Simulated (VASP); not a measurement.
Cost and result of VASP (PAW) for the bulk modulus of ZrN (rock salt). Static lattice, third-order Birch-Murnaghan fit over five volumes. The cost counts the five points of the equation of state, with the same mesh and cut-off at every level. With PBE it took about 90 core-seconds. The timings are rough (shared machines, no repeats); factors under 2 mean little.

| level | k-mesh | cut-off (eV) | bulk modulus (GPa) | cost over PBE |
|---|---|---|---|---|
| LDA | 14×14×14 | 520 | 282 | within a factor of 2 |
| PBEsol | 14×14×14 | 520 | 268 | within a factor of 2 |
| PBE | 14×14×14 | 520 | 249 | reference |
| SCAN | 14×14×14 | 520 | (withheld) | (withheld) |
| r2SCAN | 14×14×14 | 520 | (withheld) | (withheld) |

Q: What belongs in the gaps?

A: 
- SCAN, bulk modulus (GPa): 263
- SCAN, cost over PBE: about 7 times
- r2SCAN, bulk modulus (GPa): 262
- r2SCAN, cost over PBE: about 8 times

The compound is ZrN in the rock salt structure.
